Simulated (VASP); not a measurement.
Here is a VASP 6.6.1 calculation.

Contents of INCAR:

```
SYSTEM = B2C
PREC     = Normal         ! precision mode
ENCUT    = 520            ! plane-wave cutoff, eV
EDIFF    = 1E-4           ! SCF threshold, eV
ISMEAR   = 0              ! smearing method
SIGMA    = 0.15           ! smearing width, eV
LREAL    = .FALSE.        ! projectors in reciprocal space
LASPH    = .TRUE.         ! aspherical terms in the spheres
NELM     = 60             ! most SCF steps
ALGO     = Fast           ! electronic algorithm
ISIF     = 3              ! what is computed and relaxed
LWAVE    = .FALSE.        ! write WAVECAR
LCHARG   = .FALSE.        ! write CHGCAR
GGA      = PE             ! functional
IBRION   = 2              ! ionic algorithm
NSW      = 24             ! ionic steps
EDIFFG   = -0.08          ! ionic threshold
KPAR     = 2
```

KPOINTS

```
Automatic mesh
0
G
  8 8 2
  0 0 0
```

File POSCAR:

```
B2C
1.0
    2.4830108400      0.0000000000      0.0000000000
   -1.2415054200      2.1503504700      0.0000000000
    0.0000000000      0.0000000000      8.5667820500
B C
4 2
Direct
    0.3333333300      0.6666666700      0.3944992100
    0.6666666700      0.3333333300      0.6055007900
    0.6666666700      0.3333333300      0.8944992100
    0.3333333300      0.6666666700      0.1055007900
    0.3333333300      0.6666666700      0.7500000000
    0.6666666700      0.3333333300      0.2500000000
```

Potentials or basis: VASP PAW PBE potentials, release 64 (B, C).

The run is started by

```console
$ cat potpaw_PBE.64/B/POTCAR potpaw_PBE.64/C/POTCAR > POTCAR
$ mpirun -np 2 vasp_std > vasp.out
```

Problem. Predict the space group after relaxing (to 0.05 Å).

Solution. P6_3/mmc (No. 194).

Problem. Predict the relaxed cell.

Solution. a = 2.573 Å, b = 2.573 Å, c = 7.483 Å, α = 90.00°, β = 90.00°, γ = 120.00°.

Problem. Estimate the band gap on the k mesh.

Solution. None (metal or under the smearing width).

Forces on the atoms (eV/Å):
```
B    0.000  0.000  0.056
B    0.000  0.000 -0.056
B    0.000  0.000  0.056
B    0.000  0.000 -0.056
C    0.000  0.000  0.000
C    0.000  0.000  0.000
```

Caveat: the k mesh is coarse (spacing up to 0.37 Å⁻¹), so the values aren't converged; the relaxation stopped at a loose force limit of 0.08 eV/Å, so its end isn't a converged minimum.

Timing: the PBE cell relaxation behind this (6 atoms in its input) took 58 s of wall time on 2 MPI ranks of AMD EPYC 7R13 (Zen 3). The host was shared with other jobs, which can slow a run.
